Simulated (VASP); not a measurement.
# Li2SnP2 (P-3m1) in VASP: single point with PBEsol

Aim: the single point of Li2SnP2 with PBEsol.

Program: VASP 6.6.1. These are calculated values, not measurements. Logs are shortened: lines on timing, memory, paths and dates and some standing lists are left out, and cuts for length are marked.

**1. The cell of the first run**

It takes space group P-3m1 (No. 164, trigonal). Conventional cell: a = 3.897 Å, b = 3.897 Å, c = 6.651 Å, α = 90.00°, β = 90.00°, γ = 120.00°. Sn (site symmetry -3m) has 6 P at 2.71 Å and 6 Li at 3.41 Å within 3.6 Å. Within 3.3 Å of P (site symmetry 3m) lie 4 Li at 2.48 to 2.58 Å and 3 Sn at 2.71 Å. Within 3.5 Å of Li (site symmetry 3m) lie 4 P at 2.48 to 2.58 Å and 3 Li at 2.72 Å and 3 Sn at 3.41 Å.

**2. Single point, PBEsol**

Input file INCAR:

```
PREC     = Accurate       # precision mode
ENCUT    = 520            # plane-wave cutoff, eV
EDIFF    = 1E-7           # SCF threshold, eV
ISMEAR   = -1             # smearing method
SIGMA    = 0.03           # smearing width, eV
LREAL    = False          # projectors in reciprocal space
LASPH    = True           # aspherical terms in the spheres
NELM     = 80             # most SCF steps
ALGO     = Normal         # electronic algorithm
ISIF     = 2              # what is computed and relaxed
LWAVE    = False          # write WAVECAR
LCHARG   = True           # write CHGCAR
GGA      = PS             # functional
LELF     = True           # ELF
LVHAR    = True         
NBANDS   = 23             # bands
```

Input file KPOINTS:

```
Automatic mesh
0
Gamma
  10 10 6
```

Input file POSCAR:

```
Li2SnP2
1.0
    3.8971759051      0.0000000000      0.0000000000
   -1.9485879526      3.3750533369      0.0000000000
    0.0000000000      0.0000000000      6.6509842321
Sn P Li
1 2 2
Direct
    0.0000000000      0.0000000000      0.0000000000
    0.3333333333      0.6666666667      0.2273079693
    0.6666666667      0.3333333333      0.7726920307
    0.3333333333      0.6666666667      0.6152085690
    0.6666666667      0.3333333333      0.3847914310
```

Potentials or basis: VASP PAW PBE potentials, release 64 (Sn_d, P, Li_sv).

The run is started by

```sh
$ cat potpaw_PBE.64/Sn_d/POTCAR potpaw_PBE.64/P/POTCAR potpaw_PBE.64/Li_sv/POTCAR > POTCAR
$ mpirun -np 1 vasp_std > vasp.out
```

OUTCAR:

```text
PREC = Accurate
   ENCUT = 520
   EDIFF = 1E-7
   ISMEAR = -1
   LREAL = False
   LASPH = True
   NELM = 80
   ISIF = 2
   GGA = PS

 ion  position               nearest neighbor table
   1  0.000  0.000  0.000-   2 2.71   3 2.71   3 2.71   2 2.71   3 2.71   2 2.71
   2  0.333  0.667  0.227-   5 2.48   5 2.48   5 2.48   4 2.58   1 2.71   1 2.71   1 2.71
   3  0.667  0.333  0.773-   4 2.48   4 2.48   4 2.48   5 2.58   1 2.71   1 2.71   1 2.71
   4  0.333  0.667  0.615-   3 2.48   3 2.48   3 2.48   2 2.58
   5  0.667  0.333  0.385-   2 2.48   2 2.48   2 2.48   3 2.58

  LATTYP: Found a hexagonal cell.
 ALAT       =     3.8971759051
 C/A-ratio  =     1.7066163792

  Lattice vectors:

 A1 = (   3.8971759051,   0.0000000000,   0.0000000000)
 A2 = (  -1.9485879526,   3.3750533369,   0.0000000000)
 A3 = (   0.0000000000,   0.0000000000,   6.6509842321)

Analysis of symmetry for initial positions (statically):
=====================================================================
 Subroutine PRICEL returns:
 Original cell was already a primitive cell.

 Routine SETGRP: Setting up the symmetry group for a
 hexagonal supercell.

 Subroutine GETGRP returns: Found 12 space group operations
 (whereof 12 operations were pure point group operations)
 out of a pool of 24 trial point group operations.

The static configuration has the point symmetry D_3d.

Analysis of symmetry for dynamics (positions and initial velocities):
=====================================================================
 Subroutine PRICEL returns:
 Original cell was already a primitive cell.

 Routine SETGRP: Setting up the symmetry group for a
 hexagonal supercell.

 Subroutine GETGRP returns: Found 12 space group operations
 (whereof 12 operations were pure point group operations)
 out of a pool of 24 trial point group operations.

The dynamic configuration has the point symmetry D_3d.

 Subroutine INISYM returns: Found 12 space group operations
 (whereof 12 operations are pure point group operations),
 and found     1 'primitive' translations

----------------------------------------------------------------------------------------

                                     Primitive cell

  volume of cell :      87.4816

  direct lattice vectors                    reciprocal lattice vectors
     3.897175905  0.000000000  0.000000000     0.256596065  0.148145807  0.000000000
    -1.948587953  3.375053337  0.000000000     0.000000000  0.296291614  0.000000000
     0.000000000  0.000000000  6.650984232     0.000000000  0.000000000  0.150353687

  length of vectors
     3.897175905  3.897175905  6.650984232     0.296291614  0.296291614  0.150353687

  position of ions in fractional coordinates (direct lattice)
     0.000000000  0.000000000  0.000000000
     0.333333333  0.666666667  0.227307969
     0.666666667  0.333333333  0.772692031
     0.333333333  0.666666667  0.615208569
     0.666666667  0.333333333  0.384791431

  ion indices of the primitive-cell ions
   primitive index   ion index
                 1           1
                 2           2
                 3           3
                 4           4
                 5           5

----------------------------------------------------------------------------------------

 KPOINTS: Automatic mesh

Automatic generation of k-mesh.
 Grid dimensions read from file:
 generate k-points for:   10   10    6

 Generating k-lattice:

  Cartesian coordinates                     Fractional coordinates (reciprocal lattice)
     0.025659606  0.014814581  0.000000000     0.100000000  0.000000000  0.000000000
     0.000000000  0.029629161  0.000000000     0.000000000  0.100000000  0.000000000
     0.000000000  0.000000000  0.025058948     0.000000000  0.000000000  0.166666667

  Length of vectors
     0.029629161  0.029629161  0.025058948

  Shift w.r.t. Gamma in fractional coordinates (k-lattice)
     0.000000000  0.000000000  0.000000000

 Subroutine IBZKPT returns following result:
 ===========================================

 Found     72 irreducible k-points:

 Following reciprocal coordinates:
            Coordinates               Weight
  0.000000  0.000000  0.000000      1.000000
  0.100000 -0.000000  0.000000      6.000000
  0.200000 -0.000000  0.000000      6.000000
  0.300000 -0.000000  0.000000      6.000000
  0.400000  0.000000  0.000000      6.000000
  0.500000  0.000000  0.000000      3.000000
[... 16 lines left out ...]
  0.000000  0.400000  0.166667      6.000000
  0.500000  0.000000  0.166667      6.000000
 [... further k-points ...]
   k-points           NKPTS =     72   k-points in BZ     NKDIM =     72   number of bands    NBANDS=     23
   number of dos      NEDOS =    301   number of ions     NIONS =      5
   total plane-waves  NPLWV =  45000
   dimension x,y,z NGX =    30 NGY =   30 NGZ =   50
   dimension x,y,z NGXF=    60 NGYF=   60 NGZF=  100
   ions per type =               1   2   2
   NGX,Y,Z   is equivalent  to a cutoff of  12.80, 12.80, 12.50 a.u.
   NGXF,Y,Z  is equivalent  to a cutoff of  25.59, 25.59, 25.00 a.u.
 SYSTEM =  unknown system
   PREC   = accura    normal or accurate (medium, high low for compatibility)
   ISTART =      0    job   : 0-new  1-cont  2-samecut
   ICHARG =      2    charge: 1-file 2-atom 10-const
   ISPIN  =      1    spin polarized calculation?
   LNONCOLLINEAR =      F non collinear calculations
   LSORBIT =      F    spin-orbit coupling
   LASPH  =      T    aspherical Exc in radial PAW
   ENCUT  =  520.0 eV  38.22 Ry    6.18 a.u.   7.25  7.25 12.37*2*pi/ulx,y,z
   NELM   =     80;   NELMIN=  2; NELMDL= -5     # of ELM steps
   EDIFF  = 0.1E-06   stopping-criterion for ELM
   LREAL  =      F    real-space projection
   EDIFFG = 0.1E-05   stopping-criterion for IOM
   NSW    =      0    number of steps for IOM
   IBRION =     -1    ionic relax: 0-MD 1-quasi-New 2-CG
   NFREE  =      0    steps in history (QN), initial steepest desc. (CG)
   ISIF   =      2    stress and relaxation
   ISYM   =      2    0-nonsym 1-usesym 2-fastsym
   POTIM  = 0.5000    time-step for ionic-motion
   TEBEG  =    0.0;   TEEND  =   0.0 temperature during run
   PSTRESS=    0.0 pullay stress
   NELECT =      30.0000    total number of electrons
   NUPDOWN=      -1.0000    fix difference up-down
   EMIN   =  10.00;   EMAX   =-10.00  energy-range for DOS
   EFERMI =   0.00;   METHOD = LEGACY
   ISMEAR =    -1;   SIGMA  =   0.03  broadening in eV -4-tet -1-fermi 0-gaus
   EFERMI_NEDOS =   21; number of points for ismear=-14 and -15
   IALGO  =     38    algorithm
   IMIX   =      4    mixing-type and parameters
     AMIX     =   0.40;   BMIX     =  1.00
     AMIX_MAG =   1.60;   BMIX_MAG =  1.00
  volume/ion in A,a.u.               =      17.50       118.07
  Fermi-wavevector in a.u.,A,eV,Ry     =   1.145890  2.165419 17.865330  1.313065
  Thomas-Fermi vector in A             =   2.282577
   LORBIT       =      0    0 simple, 1 ext, 2 COOP (PROOUT), +10 PAW based schemes
   GGA     = PS    functional components
   LHFCALC =     F    Hartree Fock is set to
   AEXX    =    0.0000 exact exchange contribution
   IVDW    =     0    specifies the selected vdW correction
   LEPSILON=     F    determine dielectric tensor
   LRPA    =     F    only Hartree local field effects (RPA)
 non-spin polarized calculation
  energy-cutoff  :      520.00
  volume of cell :       87.48
 maximum number of plane-waves:      2377
 NGX is ok and might be reduce to    30
   NGX = 15   NGY = 15   NGZ = 25

 number of electron      30.0000009 magnetization

 Free energy of the ion-electron system (eV)
  ---------------------------------------------------
  ext. energy  EPLUGINS =         0.00000000
  ---------------------------------------------------
  free energy    TOTEN  =       -21.25700262 eV

  energy without entropy =      -21.25460482  energy(sigma->0) =      -21.25580372

 E-fermi :   5.4136     XC(G=0):  -9.7216

 val. band max:        5.3913881766   @ k =   0.1000  -0.0000   0.3333
 cond. band min:       5.4319765079   @ k =   0.1000  -0.0000   0.1667
 fundamental gap:      0.0405883313
 Fermi energy:         5.4136461842

 k-point     1 :       0.0000    0.0000    0.0000
  band No.  band energies     occupation
      1     -39.5845      2.00000
      2     -39.5487      2.00000
      3     -16.0171      2.00000
      4     -16.0171      2.00000
      5     -15.9902      2.00000
      6     -15.9778      2.00000
[... 15 lines left out ...]
     22      11.5147      0.00000
     23      12.6499      0.00000

 k-point     2 :       0.1000   -0.0000    0.0000
  band No.  band energies     occupation
      1     -39.5836      2.00000
      2     -39.5494      2.00000
      3     -16.0194      2.00000
      4     -16.0141      2.00000
      5     -15.9879      2.00000
      6     -15.9795      2.00000
[... 15 lines left out ...]
     22      11.5626      0.00000
     23      11.5962      0.00000

 k-point     3 :       0.2000   -0.0000    0.0000
  band No.  band energies     occupation
      1     -39.5812      2.00000
      2     -39.5514      2.00000
      3     -16.0263      2.00000
      4     -16.0074      2.00000
      5     -15.9860      2.00000
      6     -15.9791      2.00000
[... 15 lines left out ...]
     22      11.5144      0.00000
     23      11.6725      0.00000
[... 495 lines left out ...]
 k-point    23 :       0.0000    0.4000    0.1667
  band No.  band energies     occupation
      1     -39.5737      2.00000
      2     -39.5579      2.00000
      3     -16.0440      2.00000
      4     -16.0005      2.00000
      5     -15.9949      2.00000
      6     -15.9629      2.00000
[... 15 lines left out ...]
     22      13.2308      0.00000
     23      13.7243      0.00000

 k-point    24 :       0.5000    0.0000    0.1667
  band No.  band energies     occupation
      1     -39.5717      2.00000
      2     -39.5598      2.00000
      3     -16.0472      2.00000
      4     -16.0002      2.00000
      5     -15.9964      2.00000
      6     -15.9600      2.00000
[... 15 lines left out ...]
     22      13.7454      0.00000
     23      14.0354      0.00000

 [... further k-points ...]

------------------------ aborting loop because EDIFF is reached ----------------------------------------

  FORCE on cell =-STRESS in cart. coord.  units (eV):
  Direction    XX          YY          ZZ          XY          YZ          ZX
  --------------------------------------------------------------------------------------
  -------------------------------------------------------------------------------------
  Total        0.0467911      0.0467911     -0.0664050     -0.0000000      0.0000000      0.0000000
  in kB        0.8569539      0.8569539     -1.2161707     -0.0000000      0.0000000      0.0000000
  external PRESSURE =       0.1659123 kB  Pullay stress =       0.0000000 kB

 VOLUME and BASIS-vectors are now :
 -----------------------------------------------------------------------------
  energy-cutoff  :      520.00
  volume of cell :       87.48
      direct lattice vectors                 reciprocal lattice vectors
     3.897175905  0.000000000  0.000000000     0.256596065  0.148145807  0.000000000
    -1.948587953  3.375053337  0.000000000     0.000000000  0.296291614  0.000000000
     0.000000000  0.000000000  6.650984232     0.000000000  0.000000000  0.150353687

 POSITION                                       TOTAL-FORCE (eV/Angst)
 -----------------------------------------------------------------------------------
      0.00000      0.00000      0.00000        -0.000000      0.000000     -0.000000
     -0.00000      2.25004      1.51182        -0.000000     -0.000000     -0.046073
      1.94859      1.12502      5.13916         0.000000      0.000000      0.046073
     -0.00000      2.25004      4.09174        -0.000000      0.000000      0.009062
      1.94859      1.12502      2.55924         0.000000     -0.000000     -0.009062
 -----------------------------------------------------------------------------------
    total drift:                                0.000000      0.000000     -0.000000

  FREE ENERGIE OF THE ION-ELECTRON SYSTEM (eV)
  ---------------------------------------------------
  free  energy   TOTEN  =       -21.2570026216 eV

  energy  without entropy=      -21.2546048180  energy(sigma->0) =      -21.25580372
```

Wall time 3.2 min (1 thread of AMD EPYC 7R43 (Zen 3), shared host); peak memory 0.25 GiB.

Results:

| Item | Value |
| --- | --- |
| Free energy | -21.2570 eV |
| Largest force | 0.046 eV/Å |
| Band gap on the k mesh | zero (bands 15 and 16 overlap by 0.27 eV) |

Forces in eV/Å, atoms in the order of the input:
```
Sn   0.000  0.000  0.000
P    0.000  0.000 -0.046
P    0.000  0.000  0.046
Li   0.000  0.000  0.009
Li   0.000  0.000 -0.009
```

Levels at points of the mesh, in eV from the Fermi level:
| k point | band 13 | band 14 | band 15 | band 16 | band 17 | band 18 |
| --- | --- | --- | --- | --- | --- | --- |
| (0.00, 0.00, 0.00) | -0.42 | -0.35 | -0.35 | 0.83 | 2.48 | 3.29 |
| (0.50, 0.00, 0.00) | -2.70 | -1.82 | -0.41 | 0.26 | 3.04 | 3.33 |
| (0.00, 0.00, 0.50) | -0.66 | -0.10 | -0.10 | 2.05 | 2.34 | 2.78 |
| (0.50, 0.00, 0.50) | -2.20 | -1.27 | -0.96 | 0.10 | 2.08 | 3.49 |

Caveat: the cutoff is under 1.25 times the usual one of these potentials, so pressure, stress and relaxed cells hold a basis-set (Pulay) error; semilocal functionals underestimate gaps, and a narrow one can read as zero; the PAW data sets were made with another functional, which shifts forces and pressure a little; spin-orbit coupling is left out, which moves the levels of the heavy elements.

The gap in the log of VASP goes by the Fermi energy; the results here count the filled bands.